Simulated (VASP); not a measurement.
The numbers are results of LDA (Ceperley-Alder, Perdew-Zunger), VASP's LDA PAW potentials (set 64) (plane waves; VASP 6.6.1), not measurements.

VASP ran on this input.

File KPOINTS:
```
kpoints
0
G
 15 15 8
```

INCAR:
```
SYSTEM = Zr
PREC = Accurate
ENCUT = 500
EDIFF = 1E-6
NELM = 100
ALGO = Normal
LREAL = .FALSE.
LASPH = .TRUE.
ISMEAR = 1
SIGMA = 0.1
LMAXMIX = 4
LWAVE = .FALSE.
LCHARG = .FALSE.
IBRION = 2
ISIF = 3
NSW = 40
EDIFFG = -0.02
PSTRESS = 450
```

### POSCAR
```
Zr
1.0
  1.3850589745  -2.3989919556   0.0000000000
  1.3850589745   2.3989919556   0.0000000000
  0.0000000000   0.0000000000   4.9164158314
Zr
2
Direct
  0.3333330000   0.6666670000   0.2500000000
  0.6666670000   0.3333330000   0.7500000000
```

POTCAR, in this order: Zr_sv (LDA.64 set). Program: vasp_std.

Output of the run:

OSZICAR:
```
       N       E                     dE             d eps       ncg     rms          rms(c)
DAV:   1     0.218963976474E+03    0.21896E+03   -0.13802E+04  4336   0.151E+03
DAV:   2    -0.296153550777E+01   -0.22193E+03   -0.21969E+03  5272   0.428E+02
DAV:   3    -0.174228707597E+02   -0.14461E+02   -0.14248E+02  8144   0.823E+01
DAV:   4    -0.176217720029E+02   -0.19890E+00   -0.19887E+00  4552   0.110E+01
DAV:   5    -0.176267220569E+02   -0.49501E-02   -0.49500E-02  6456   0.117E+00    0.289E+01
DAV:   6    -0.173264268889E+02    0.30030E+00   -0.55956E-01  4880   0.731E+00    0.137E+01
DAV:   7    -0.173127661211E+02    0.13661E-01   -0.47369E-01  6376   0.566E+00    0.134E+00
DAV:   8    -0.173213401393E+02   -0.85740E-02   -0.83247E-02  5424   0.277E+00    0.282E-01
DAV:   9    -0.173208043278E+02    0.53581E-03   -0.41768E-03  4976   0.768E-01    0.766E-02
DAV:  10    -0.173207650464E+02    0.39281E-04   -0.16686E-04  6376   0.131E-01    0.236E-02
DAV:  11    -0.173207630655E+02    0.19809E-05   -0.14343E-05  4936   0.400E-02    0.422E-03
DAV:  12    -0.173207622327E+02    0.83279E-06   -0.85062E-07  3160   0.977E-03
   1 F= -.81442512E+01 E0= -.81441458E+01  d E =-.814425E+01
```

OUTCAR:
```
------------------------ aborting loop because EDIFF is reached ----------------------------------------
  FORCE on cell =-STRESS in cart. coord.  units (eV):
  Direction    XX          YY          ZZ          XY          YZ          ZX
  --------------------------------------------------------------------------------------
  Total        9.1857911      9.1857868      9.1836181      0.0000000     -0.0000000      0.0000000
  in kB      450.4550766    450.4548664    450.3485171      0.0000000     -0.0000000      0.0000000
  external PRESSURE =       0.4194867 kB  Pullay stress =     450.0000000 kB
  volume of cell :       32.67
      direct lattice vectors                 reciprocal lattice vectors
     1.385058974 -2.398991956  0.000000000     0.360995459 -0.208420874  0.000000000
     1.385058974  2.398991956  0.000000000     0.360995459  0.208420874  0.000000000
     0.000000000  0.000000000  4.916415831     0.000000000  0.000000000  0.203400207
 POSITION                                       TOTAL-FORCE (eV/Angst)
 -----------------------------------------------------------------------------------
      1.38506      0.79967      1.22910         0.000000      0.000000      0.000000
      1.38506     -0.79967      3.68731        -0.000000      0.000000      0.000000
 -----------------------------------------------------------------------------------
    total drift:                               -0.000047      0.000989     -0.000013
  FREE ENERGIE OF THE ION-ELECTRON SYSTEM (eV)
  ---------------------------------------------------
  free  energy   TOTEN  =       -17.3207622327 eV

  energy  without entropy=      -17.3204461326  energy(sigma->0) =      -17.32065687
  enthalpy is  TOTEN    =        -8.1442511629 eV   P V=        9.1765110698

 reached required accuracy - stopping structural energy minimisation
```
(Selected blocks of OUTCAR.)

The crystal is Zr kept in the hcp structure, relaxed under an external pressure of 45 GPa. This run starts from the cell already relaxed at that pressure, so it stops after one ionic step. Hcp is not the stable phase here: under pressure, real zirconium turns from hcp to the omega phase and then to bcc, which it has reached by 45 GPa.
